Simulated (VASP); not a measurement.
# BaCeS3 (Pm-3m) in VASP: further runs

The runs below take BaCeS3 through single point, with PBE.

Program: VASP 6.6.1. These are calculated values, not measurements. Logs are shortened: lines on timing, memory, paths and dates and some standing lists are left out, and cuts for length are marked.

**1. The cell of the first run**

Symmetry: Pm-3m, No. 221, cubic system. Conventional cell: a = 5.281 Å, b = 5.281 Å, c = 5.281 Å, α = 90.00°, β = 90.00°, γ = 90.00°. Around Ba (site symmetry m-3m) lie 12 S at 3.73 Å. Around Ce (site symmetry m-3m) lie 6 S at 2.64 Å. Around S (site symmetry 4/mmm) lie 2 Ce at 2.64 Å.

The cell was built by a generator and needn't be a form met in nature.

**2. Single point, PBE (strain hydro of -0.005)**

File INCAR:

```
PREC = Accurate
ENCUT = 520
EDIFF = 1E-6
ISMEAR = 0
SIGMA = 0.01
LREAL = F
LASPH = T
NELM = 60
ALGO = Normal
ISIF = 2
LWAVE = F
LCHARG = T
GGA = PE
LELF = T
LVHAR = T
NBANDS = 28
```

File KPOINTS:

```
regular mesh
0
Gamma
  4 4 4
```

File POSCAR:

```
BaCeS3
1.0
    5.2807984958      0.0000000000      0.0000000000
    0.0000000000      5.2807984958      0.0000000000
    0.0000000000      0.0000000000      5.2807984958
Ba Ce S
1 1 3
Direct
    0.0000000000      0.0000000000      0.0000000000
    0.5000000000      0.5000000000      0.5000000000
    0.5000000000      0.5000000000      0.0000000000
    0.5000000000      0.0000000000      0.5000000000
    0.0000000000      0.5000000000      0.5000000000
```

Potentials or basis: VASP PAW PBE potentials, release 64 (Ba_sv, Ce, S).

Started as:

```sh
> cat potpaw_PBE.64/Ba_sv/POTCAR potpaw_PBE.64/Ce/POTCAR potpaw_PBE.64/S/POTCAR > POTCAR
> mpirun -np 1 vasp_std > vasp.out
```

OUTCAR:

```text
PREC = Accurate
   ENCUT = 520
   EDIFF = 1E-6
   ISMEAR = 0
   LREAL = F
   LASPH = T
   NELM = 60
   ISIF = 2
   GGA = PE

 ion  position               nearest neighbor table
   1  0.000  0.000  0.000-   3 3.73   4 3.73   5 3.73   4 3.73   5 3.73   3 3.73   5 3.73   5 3.73
                             3 3.73   4 3.73   4 3.73   3 3.73
   2  0.500  0.500  0.500-   3 2.64   4 2.64   5 2.64   3 2.64   4 2.64   5 2.64
   3  0.500  0.500  0.000-   2 2.64   2 2.64   1 3.73   1 3.73   1 3.73   1 3.73
   4  0.500  0.000  0.500-   2 2.64   2 2.64   1 3.73   1 3.73   1 3.73   1 3.73
   5  0.000  0.500  0.500-   2 2.64   2 2.64   1 3.73   1 3.73   1 3.73   1 3.73

  LATTYP: Found a simple cubic cell.
 ALAT       =     5.2807984958

  Lattice vectors:

 A1 = (   5.2807984958,   0.0000000000,   0.0000000000)
 A2 = (   0.0000000000,   5.2807984958,   0.0000000000)
 A3 = (   0.0000000000,   0.0000000000,   5.2807984958)

Analysis of symmetry for initial positions (statically):
=====================================================================
 Subroutine PRICEL returns:
 Original cell was already a primitive cell.

 Routine SETGRP: Setting up the symmetry group for a
 simple cubic supercell.

 Subroutine GETGRP returns: Found 48 space group operations
 (whereof 48 operations were pure point group operations)
 out of a pool of 48 trial point group operations.

The static configuration has the point symmetry O_h .

Analysis of symmetry for dynamics (positions and initial velocities):
=====================================================================
 Subroutine PRICEL returns:
 Original cell was already a primitive cell.

 Routine SETGRP: Setting up the symmetry group for a
 simple cubic supercell.

 Subroutine GETGRP returns: Found 48 space group operations
 (whereof 48 operations were pure point group operations)
 out of a pool of 48 trial point group operations.

The dynamic configuration has the point symmetry O_h .

 Subroutine INISYM returns: Found 48 space group operations
 (whereof 48 operations are pure point group operations),
 and found     1 'primitive' translations

----------------------------------------------------------------------------------------

                                     Primitive cell
[... 81 lines left out ...]
   NELM   =     60;   NELMIN=  2; NELMDL= -5     # of ELM steps
   EDIFF  = 0.1E-05   stopping-criterion for ELM
   LREAL  =      F    real-space projection
   EDIFFG = 0.1E-04   stopping-criterion for IOM
   NSW    =      0    number of steps for IOM
   IBRION =     -1    ionic relax: 0-MD 1-quasi-New 2-CG
   NFREE  =      0    steps in history (QN), initial steepest desc. (CG)
   ISIF   =      2    stress and relaxation
   ISYM   =      2    0-nonsym 1-usesym 2-fastsym
   POTIM  = 0.5000    time-step for ionic-motion
   TEBEG  =    0.0;   TEEND  =   0.0 temperature during run
   PSTRESS=    0.0 pullay stress
   NELECT =      40.0000    total number of electrons
   NUPDOWN=      -1.0000    fix difference up-down
   EMIN   =  10.00;   EMAX   =-10.00  energy-range for DOS
   EFERMI =   0.00;   METHOD = LEGACY
   ISMEAR =     0;   SIGMA  =   0.01  broadening in eV -4-tet -1-fermi 0-gaus
   EFERMI_NEDOS =   21; number of points for ismear=-14 and -15
   IALGO  =     38    algorithm
   IMIX   =      4    mixing-type and parameters
     AMIX     =   0.40;   BMIX     =  1.00
     AMIX_MAG =   1.60;   BMIX_MAG =  1.00
  volume/ion in A,a.u.               =      29.45       198.76
  Fermi-wavevector in a.u.,A,eV,Ry     =   1.060218  2.003522 15.293799  1.124063
  Thomas-Fermi vector in A             =   2.195591
   LORBIT       =      0    0 simple, 1 ext, 2 COOP (PROOUT), +10 PAW based schemes
   GGA     = PE    functional components
   LHFCALC =     F    Hartree Fock is set to
   AEXX    =    0.0000 exact exchange contribution
   IVDW    =     0    specifies the selected vdW correction
   LEPSILON=     F    determine dielectric tensor
   LRPA    =     F    only Hartree local field effects (RPA)
 non-spin polarized calculation
 Gauss-broadening in eV      SIGMA  =   0.01
  energy-cutoff  :      520.00
  volume of cell :      147.26
 maximum number of plane-waves:      3984
 NGX is ok and might be reduce to    40
   NGX = 19   NGY = 19   NGZ = 19

 number of electron      40.0000010 magnetization

 Free energy of the ion-electron system (eV)
  ---------------------------------------------------
  ext. energy  EPLUGINS =         0.00000000
  ---------------------------------------------------
  free energy    TOTEN  =       -29.44537839 eV

  energy without entropy =      -29.44537839  energy(sigma->0) =      -29.44537839

 E-fermi :   3.1962     XC(G=0):  -8.9107

 val. band max:        3.1359772418   @ k =   0.5000   0.5000   0.5000
 cond. band min:       4.1406738598   @ k =   0.5000   0.5000   0.5000
 fundamental gap:      1.0046966180
 Fermi energy:         3.1961583208

 k-point     1 :       0.0000    0.0000    0.0000
  band No.  band energies     occupation
      1     -30.4322      2.00000
      2     -24.6645      2.00000
      3     -13.4177      2.00000
      4     -13.4177      2.00000
      5     -13.4177      2.00000
      6      -9.7460      2.00000
[... 299 lines left out ...]
     27       4.1938      0.00000
     28       6.9417      0.00000

------------------------ aborting loop because EDIFF is reached ----------------------------------------

  FORCE on cell =-STRESS in cart. coord.  units (eV):
  Direction    XX          YY          ZZ          XY          YZ          ZX
  --------------------------------------------------------------------------------------
  -------------------------------------------------------------------------------------
  Total        0.8243046      0.8243046      0.8243046     -0.0000000     -0.0000000      0.0000000
  in kB        8.9680808      8.9680808      8.9680808     -0.0000000     -0.0000000      0.0000000
  external PRESSURE =       8.9680808 kB  Pullay stress =       0.0000000 kB

 VOLUME and BASIS-vectors are now :
 -----------------------------------------------------------------------------
  energy-cutoff  :      520.00
  volume of cell :      147.26
      direct lattice vectors                 reciprocal lattice vectors
     5.280798496  0.000000000  0.000000000     0.189365302  0.000000000  0.000000000
     0.000000000  5.280798496  0.000000000     0.000000000  0.189365302  0.000000000
     0.000000000  0.000000000  5.280798496     0.000000000  0.000000000  0.189365302

 POSITION                                       TOTAL-FORCE (eV/Angst)
 -----------------------------------------------------------------------------------
      0.00000      0.00000      0.00000         0.000000      0.000000      0.000000
      2.64040      2.64040      2.64040         0.000000      0.000000      0.000000
      2.64040      2.64040      0.00000         0.000000      0.000000      0.000000
      2.64040      0.00000      2.64040         0.000000      0.000000      0.000000
      0.00000      2.64040      2.64040         0.000000      0.000000      0.000000
 -----------------------------------------------------------------------------------
    total drift:                                0.000000      0.000000     -0.000000

  FREE ENERGIE OF THE ION-ELECTRON SYSTEM (eV)
  ---------------------------------------------------
  free  energy   TOTEN  =       -29.4453783942 eV

  energy  without entropy=      -29.4453783942  energy(sigma->0) =      -29.44537839
```

stdout:

```text
POSCAR found type information on POSCAR BaCeS
 POSCAR found :  3 types and       5 ions
 scaLAPACK will be used
 LDA part: xc-table for (Slater+PW92), standard interpolation
 POSCAR, INCAR and KPOINTS ok, starting setup
 FFT: planning ... GRIDC
 FFT: planning ... GRID_SOFT
 FFT: planning ... GRID
 WAVECAR not read
 entering main loop
```

Run time: 73 s. Hardware: 1 thread of AMD EPYC 7R13 (Zen 3), shared host; peak memory 0.24 GiB.

Results:

```yaml
Free_energy: -29.4454 eV
Pressure: 0.9 GPa
Band_gap_on_the_k_mesh: 1.00 eV, direct
```

Caveat: spin-orbit coupling is left out, which moves the levels of the heavy elements; without U or exact exchange the f levels are misplaced, which can shift volumes. Spin polarisation is off, so any magnetic state and its effect on volume and gap are missing.

**3. Single point, PBE (strain zz of +0.005)**

File INCAR:

```
SYSTEM = BaCeS3
ALGO     = Normal         ! electronic algorithm
EDIFF    = 1E-6           ! SCF threshold, eV
ENCUT    = 520            ! plane-wave cutoff, eV
GGA      = PE             ! functional
ISIF     = 2              ! what is computed and relaxed
ISMEAR   = 0              ! smearing method
LASPH    = .TRUE.         ! aspherical terms in the spheres
LCHARG   = .FALSE.        ! write CHGCAR
LREAL    = .FALSE.        ! projectors in reciprocal space
LWAVE    = .FALSE.        ! write WAVECAR
NBANDS   = 28             ! bands
NELM     = 80             ! most SCF steps
PREC     = Accurate       ! precision mode
SIGMA    = 0.01           ! smearing width, eV
```

File KPOINTS:

```
k-points
0
G
  4 4 4
  0 0 0
```

Changes to POSCAR since step 2:

```diff
@@ -2,5 +2,5 @@
 1.0
-    5.2807984958      0.0000000000      0.0000000000
-    0.0000000000      5.2807984958      0.0000000000
-    0.0000000000      0.0000000000      5.2807984958
+    5.3073351717      0.0000000000      0.0000000000
+    0.0000000000      5.3073351717      0.0000000000
+    0.0000000000      0.0000000000      5.3338718476
 Ba Ce S
```

Potentials or basis: VASP PAW PBE potentials, release 64 (Ba_sv, Ce, S).

Started as:

```sh
> cat potpaw_PBE.64/Ba_sv/POTCAR potpaw_PBE.64/Ce/POTCAR potpaw_PBE.64/S/POTCAR > POTCAR
> mpirun -np 1 vasp_std > vasp.out
```

Wall time 97 s (1 thread of AMD EPYC 7R13 (Zen 3), shared host); peak memory 0.27 GiB.

The run converged. Its results:

| Item | Value |
| --- | --- |
| Free energy | -29.4515 eV |
| Pressure | -0.2 GPa |
| Band gap on the k mesh | 0.94 eV, direct |

Stress tensor (GPa, compression positive):
```
-0.07  0.00  0.00
 0.00 -0.07  0.00
 0.00  0.00 -0.51
```

Levels at points of the mesh, in eV from the valence-band top:
```tsv
k point	band 16	band 17	band 18	band 19	band 20	band 21	band 22	band 23	band 24	band 25
(0.00, 0.00, 0.00)	-1.13	-1.13	-0.66	-0.66	-0.66	1.00	1.35	1.35	1.36	1.97
(0.50, 0.00, 0.00)	-1.67	-1.64	-1.60	-0.69	-0.69	0.97	1.07	1.07	1.28	1.29
(0.50, 0.50, 0.00)	-2.01	-1.48	-1.48	-0.77	-0.08	0.98	1.00	1.00	1.00	1.31
(0.00, 0.00, 0.50)	-1.65	-1.65	-1.60	-0.69	-0.69	0.98	1.07	1.07	1.28	1.29
(0.50, 0.00, 0.50)	-1.98	-1.50	-1.49	-0.76	-0.09	0.98	1.00	1.00	1.00	1.32
(0.50, 0.50, 0.50)	-2.86	-2.85	-0.01	-0.01	0.00	0.94	0.98	0.98	0.98	0.99
```

Caveat: spin-orbit coupling is left out, which moves the levels of the heavy elements; without U or exact exchange the f levels are misplaced, which can shift volumes. A k mesh can miss the band edges.
